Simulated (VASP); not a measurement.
ZnTe (zinc blende): the LDA highest Γ mode (no LO-TO splitting) against the volume, with the cell scaled uniformly; LDA's own equilibrium is at 26.977 Å³/atom. VASP (PAW), 400 eV cut-off, 9×9×9 Γ-centred mesh, Gaussian smearing of 0.010 eV, potentials Zn Te.  Unless said otherwise, spin-orbit coupling is left out, though it shifts the bands of the heavy elements here. These are the first row's settings; the mesh is finer where the gap is small. Fit ln ω as a straight line in ln V.

```tsv
V (Å³/atom)	ln(ω/cm⁻¹)
24.549	5.3970
25.359	5.3434
26.168	5.2940
26.977	5.2457
27.787	5.1984
28.596	5.1473
```

Question: Fit the rows as the text says and predict the value at 23.74.

Answer: The slope is -1.62, a mode Grüneisen parameter of 1.62. The line misses the rows by up to 0.0025 and gives 5.4516 at 23.74. The run gave 5.4517, +0.0001 from the line.

Left out are failed runs and those whose mesh is unfit for this quantity.

The compound is ZnTe in the zinc blende structure.
